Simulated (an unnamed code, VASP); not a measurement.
# W2N: VASP beside the unnamed code, part 2 of 3

Wanted: the spread between two codes on one cell, functional and k mesh. The cell is taken from a series of runs on this material, whose earlier steps may have relaxed, scaled, displaced or heated it; both programs get it as it stands.

VASP 6.6.1 and the unnamed code.

So far: Starting point; VASP: zone-centre phonons, PBEsol.

## (2) VASP: zone-centre phonons, PBEsol (continued)

Level of this step: PBEsol, no spin polarisation; plane waves and PAW (N, W) (VASP).

From OUTCAR (step 2):

```text
ion  position               nearest neighbor table
   1  0.000  0.023  0.336-   3 2.11   4 2.14   4 2.14   5 2.15   5 2.15   6 2.17
   2  0.500  0.477  0.337-   5 2.11   6 2.14   6 2.14   3 2.15   3 2.15   4 2.17
   3  0.000  0.330  0.386-   1 2.11   2 2.15   2 2.15   4 2.76   4 2.76   4 2.78   4 2.78   6 3.27
                             5 3.38   5 3.38
   4  0.500  0.834  0.382-   1 2.14   1 2.14   2 2.17   3 2.76   3 2.76   3 2.78   3 2.78   6 3.14
                             6 3.14   5 3.27
   5  0.500  0.170  0.286-   2 2.11   1 2.15   1 2.15   6 2.76   6 2.76   6 2.78   6 2.78   4 3.27
                             3 3.38   3 3.38
   6  0.000  0.666  0.291-   2 2.14   2 2.14   1 2.17   5 2.76   5 2.76   5 2.78   5 2.78   4 3.14
                             4 3.14   3 3.27

  LATTYP: Found a simple orthorhombic cell.
 ALAT       =     2.7569194852
 B/A-ratio  =     1.7400967243
 C/A-ratio  =    10.7895948279

 Subroutine GETGRP returns: Found  4 space group operations
 (whereof  2 operations were pure point group operations)

The static configuration has the point symmetry C_1h.
 The point group associated with its full space group is C_2h.

 Found     40 irreducible k-points:

   k-points           NKPTS =     40   k-points in BZ     NKDIM =     40   number of bands    NBANDS=     23

   dimension x,y,z NGX =    24 NGY =   40 NGZ =  240
   dimension x,y,z NGXF=    48 NGYF=   80 NGZF=  480

   ENCUT  =  600.0 eV  44.10 Ry    6.64 a.u.   5.51  9.58 59.41*2*pi/ulx,y,z

   NELECT =      34.0000    total number of electrons

 k-points in reciprocal lattice and weights: Automatic mesh
   0.00000000  0.00000000  0.00000000       0.009
   0.07142857  0.00000000  0.00000000       0.018
   0.14285714  0.00000000  0.00000000       0.018
   0.21428571  0.00000000  0.00000000       0.018
   0.28571429  0.00000000  0.00000000       0.018
   0.35714286  0.00000000  0.00000000       0.018
   0.42857143  0.00000000  0.00000000       0.018
   0.50000000  0.00000000  0.00000000       0.009
   0.00000000  0.12500000  0.00000000       0.018
[...]
0.42857143  0.50000000  0.00000000       0.018
   0.50000000  0.50000000  0.00000000       0.009

 average (electrostatic) potential at core
       1 -73.4805       2 -73.4805       3 -48.6058       4 -48.7111       5 -48.6058
       6 -48.7111

 Eigenvectors and eigenvalues of the dynamical matrix
 ----------------------------------------------------

   1 f  =   19.051255 THz   119.702563 2PiTHz  635.481453 cm-1    78.789623 meV
             X         Y         Z           dx          dy          dz
      0.000000  0.108778  9.989950    -0.000000   -0.002975    0.693111
      1.378460  2.289875 10.010050    -0.000000   -0.002975    0.693111
      0.000000  1.584435 11.495776    -0.000000   -0.020442   -0.110805
      1.378460  3.999326 11.350201    -0.000000    0.021286   -0.080245
      1.378460  0.814218  8.504224     0.000000   -0.020442   -0.110805
      0.000000  3.196634  8.649799     0.000000    0.021286   -0.080245

   2 f  =   18.273512 THz   114.815861 2PiTHz  609.538744 cm-1    75.573139 meV
             X         Y         Z           dx          dy          dz
      0.000000  0.108778  9.989950    -0.000000   -0.497187    0.483689
      1.378460  2.289875 10.010050    -0.000000    0.497187   -0.483689
      0.000000  1.584435 11.495776    -0.000000   -0.011257    0.078461
      1.378460  3.999326 11.350201    -0.000000    0.016271   -0.110917
      1.378460  0.814218  8.504224     0.000000    0.011257   -0.078461
      0.000000  3.196634  8.649799     0.000000   -0.016271    0.110917

   3 f  =   16.139264 THz   101.405986 2PiTHz  538.347895 cm-1    66.746602 meV
             X         Y         Z           dx          dy          dz
      0.000000  0.108778  9.989950    -0.000000    0.473485    0.513394
      1.378460  2.289875 10.010050     0.000000   -0.473485   -0.513394
      0.000000  1.584435 11.495776    -0.000000   -0.041029   -0.069166
      1.378460  3.999326 11.350201    -0.000000    0.016732    0.074106
      1.378460  0.814218  8.504224     0.000000    0.041029    0.069166
      0.000000  3.196634  8.649799    -0.000000   -0.016732   -0.074106

   4 f  =   12.421883 THz    78.048990 2PiTHz  414.349404 cm-1    51.372756 meV
             X         Y         Z           dx          dy          dz
      0.000000  0.108778  9.989950    -0.705943    0.000000   -0.000000
      1.378460  2.289875 10.010050     0.705943   -0.000000   -0.000000
      0.000000  1.584435 11.495776    -0.024148   -0.000000    0.000000
      1.378460  3.999326 11.350201     0.032589   -0.000000   -0.000000
      1.378460  0.814218  8.504224     0.024148   -0.000000   -0.000000
      0.000000  3.196634  8.649799    -0.032589    0.000000   -0.000000

   5 f  =   11.276467 THz    70.852132 2PiTHz  376.142454 cm-1    46.635700 meV
             X         Y         Z           dx          dy          dz
      0.000000  0.108778  9.989950     0.000000   -0.679534   -0.003987
      1.378460  2.289875 10.010050     0.000000   -0.679534   -0.003987
      0.000000  1.584435 11.495776    -0.000000    0.022508    0.072626
      1.378460  3.999326 11.350201    -0.000000    0.165345   -0.071400
      1.378460  0.814218  8.504224    -0.000000    0.022508    0.072626
      0.000000  3.196634  8.649799    -0.000000    0.165345   -0.071400

   6 f  =   10.693852 THz    67.191451 2PiTHz  356.708490 cm-1    44.226196 meV
             X         Y         Z           dx          dy          dz
      0.000000  0.108778  9.989950    -0.693834   -0.000000    0.000000
      1.378460  2.289875 10.010050    -0.693834   -0.000000    0.000000
      0.000000  1.584435 11.495776     0.083533   -0.000000    0.000000
      1.378460  3.999326 11.350201     0.107779    0.000000    0.000000
      1.378460  0.814218  8.504224     0.083533    0.000000   -0.000000
      0.000000  3.196634  8.649799     0.107779   -0.000000    0.000000

   7 f  =    6.008606 THz    37.753186 2PiTHz  200.425529 cm-1    24.849587 meV
             X         Y         Z           dx          dy          dz
      0.000000  0.108778  9.989950     0.000000   -0.082833    0.031548
      1.378460  2.289875 10.010050     0.000000   -0.082833    0.031548
      0.000000  1.584435 11.495776     0.000000    0.500626    0.076639
      1.378460  3.999326 11.350201    -0.000000   -0.478005   -0.084585
      1.378460  0.814218  8.504224    -0.000000    0.500626    0.076639
      0.000000  3.196634  8.649799     0.000000   -0.478005   -0.084585

   8 f  =    5.681697 THz    35.699156 2PiTHz  189.521019 cm-1    23.497601 meV
             X         Y         Z           dx          dy          dz
      0.000000  0.108778  9.989950    -0.000000    0.050175    0.036480
      1.378460  2.289875 10.010050    -0.000000   -0.050175   -0.036480
      0.000000  1.584435 11.495776     0.000000    0.388280    0.346595
      1.378460  3.999326 11.350201     0.000000   -0.469262    0.071101
      1.378460  0.814218  8.504224     0.000000   -0.388280   -0.346595
      0.000000  3.196634  8.649799    -0.000000    0.469262   -0.071101

   9 f  =    4.865223 THz    30.569095 2PiTHz  162.286356 cm-1    20.120935 meV
             X         Y         Z           dx          dy          dz
      0.000000  0.108778  9.989950     0.000000    0.025204   -0.013627
      1.378460  2.289875 10.010050     0.000000   -0.025204    0.013627
      0.000000  1.584435 11.495776    -0.000000   -0.180330    0.547929
      1.378460  3.999326 11.350201     0.000000    0.299152    0.277384
      1.378460  0.814218  8.504224     0.000000    0.180330   -0.547929
      0.000000  3.196634  8.649799    -0.000000   -0.299152   -0.277384

  10 f  =    4.720621 THz    29.660539 2PiTHz  157.462982 cm-1    19.522913 meV
             X         Y         Z           dx          dy          dz
      0.000000  0.108778  9.989950    -0.000000    0.113929    0.016895
      1.378460  2.289875 10.010050     0.000000    0.113929    0.016895
      0.000000  1.584435 11.495776     0.000000   -0.086496    0.484831
      1.378460  3.999326 11.350201    -0.000000    0.055408   -0.491041
      1.378460  0.814218  8.504224     0.000000   -0.086496    0.484831
      0.000000  3.196634  8.649799     0.000000    0.055408   -0.491041

  11 f  =    4.222033 THz    26.527814 2PiTHz  140.831854 cm-1    17.460917 meV
             X         Y         Z           dx          dy          dz
      0.000000  0.108778  9.989950     0.016826    0.000000    0.000000
      1.378460  2.289875 10.010050     0.016826    0.000000   -0.000000
      0.000000  1.584435 11.495776    -0.502181    0.000000    0.000000
      1.378460  3.999326 11.350201     0.497525   -0.000000   -0.000000
      1.378460  0.814218  8.504224    -0.502181   -0.000000    0.000000
      0.000000  3.196634  8.649799     0.497525    0.000000   -0.000000

  12 f  =    4.008587 THz    25.186693 2PiTHz  133.712057 cm-1    16.578175 meV
             X         Y         Z           dx          dy          dz
      0.000000  0.108778  9.989950    -0.039890    0.000000    0.000000
      1.378460  2.289875 10.010050     0.039890    0.000000   -0.000000
      0.000000  1.584435 11.495776     0.516188   -0.000000    0.000000
      1.378460  3.999326 11.350201    -0.481621   -0.000000    0.000000
      1.378460  0.814218  8.504224    -0.516188    0.000000   -0.000000
      0.000000  3.196634  8.649799     0.481621    0.000000   -0.000000

  13 f  =    2.894999 THz    18.189818 2PiTHz   96.566788 cm-1    11.972750 meV
             X         Y         Z           dx          dy          dz
      0.000000  0.108778  9.989950     0.007343   -0.000000    0.000000
      1.378460  2.289875 10.010050    -0.007343    0.000000   -0.000000
      0.000000  1.584435 11.495776     0.482666   -0.000000   -0.000000
      1.378460  3.999326 11.350201     0.516701   -0.000000    0.000000
      1.378460  0.814218  8.504224    -0.482666    0.000000    0.000000
      0.000000  3.196634  8.649799    -0.516701    0.000000   -0.000000
    [... 43 further lines ...]
      1.378460  0.814218  8.504224    -0.000000   -0.072975    0.486078
      0.000000  3.196634  8.649799    -0.000000   -0.072019    0.484691

 ELASTIC MODULI CONTR FROM IONIC RELAXATION (kBar)
 Direction    XX          YY          ZZ          XY          YZ          ZX
 --------------------------------------------------------------------------------
 XX        -309.7216   -296.5238   -376.3109     -0.0000     78.0882      0.0000
 YY        -296.5238   -438.8131   -402.4427      0.0000    -66.4272     -0.0000
 ZZ        -376.3109   -402.4427   -588.5157     -0.0000    -15.8320      0.0000
 XY          -0.0000      0.0000     -0.0000    -12.9519      0.0000     22.8856
 YZ          78.0882    -66.4272    -15.8320      0.0000   -209.5840     -0.0000
 ZX           0.0000     -0.0000      0.0000     22.8856     -0.0000   -158.9151
 --------------------------------------------------------------------------------
```

(Part 2 of 3 ends here.)

[Lines on the potential files, build, host, timing and source positions are cut from VASP's logs without a mark.]

[Logs are printed without paths, hosts, clocks, repeated set-up lines and the standing remarks that a program may print on its own settings, such as how far it seeks lower states.]

[Hosts, paths, dates, database ids (printed as entryN), source tags and the programs' standing remarks are cut or masked in the printed files.]

[VASP runs that did not converge can be left out without a line of their own.]
